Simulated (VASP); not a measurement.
OSZICAR of a VASP run on SnS₂ (1T layered):

File OSZICAR:
```
       N       E                     dE             d eps       ncg     rms          rms(c)
DAV:   1     0.210265221335E+03    0.21027E+03   -0.12797E+04  1202   0.179E+03
DAV:   2     0.146066853246E+02   -0.19566E+03   -0.19283E+03  1295   0.413E+02
DAV:   3    -0.701474878534E+01   -0.21621E+02   -0.21297E+02  1513   0.125E+02
DAV:   4    -0.771337760604E+01   -0.69863E+00   -0.69777E+00  1564   0.235E+01
DAV:   5    -0.773065913439E+01   -0.17282E-01   -0.17278E-01  1821   0.368E+00    0.826E+00
DAV:   6    -0.727160820833E+01    0.45905E+00   -0.11985E+00  1783   0.122E+01    0.606E+00
DAV:   7    -0.725424204950E+01    0.17366E-01   -0.26607E-01  1551   0.353E+00    0.209E+00
DAV:   8    -0.725432402361E+01   -0.81974E-04   -0.24108E-02  1544   0.164E+00    0.638E-01
DAV:   9    -0.725468199097E+01   -0.35797E-03   -0.24270E-03  1495   0.420E-01    0.146E-01
DAV:  10    -0.725466598092E+01    0.16010E-04   -0.34375E-04  1661   0.151E-01    0.772E-02
DAV:  11    -0.725470803061E+01   -0.42050E-04   -0.66210E-05  1413   0.588E-02    0.196E-02
DAV:  12    -0.725470775720E+01    0.27341E-06   -0.37620E-06  1676   0.165E-02    0.135E-02
DAV:  13    -0.725470880444E+01   -0.10472E-05   -0.24383E-06  1394   0.142E-02    0.352E-03
DAV:  14    -0.725470879398E+01    0.10455E-07   -0.90329E-08  1234   0.230E-03
   1 F= -.72547088E+01 E0= -.72547088E+01  d E =0.000000E+00
```

**Question.** Which electronic solver shows in the log?

**Answer.** It is blocked Davidson (ALGO = Normal, or the opening steps of other solvers). The INCAR had ALGO = Normal.

**Question.** Can the final energy be trusted as converged?

**Answer.** Self-consistency was reached. It stopped with EDIFF = 1E-7, NELM = 100 (optB86b-vdW, plane waves, VASP's PBE PAW potentials (set 64)).

The compound is SnS2 in the 1T layered structure. It was relaxed first.
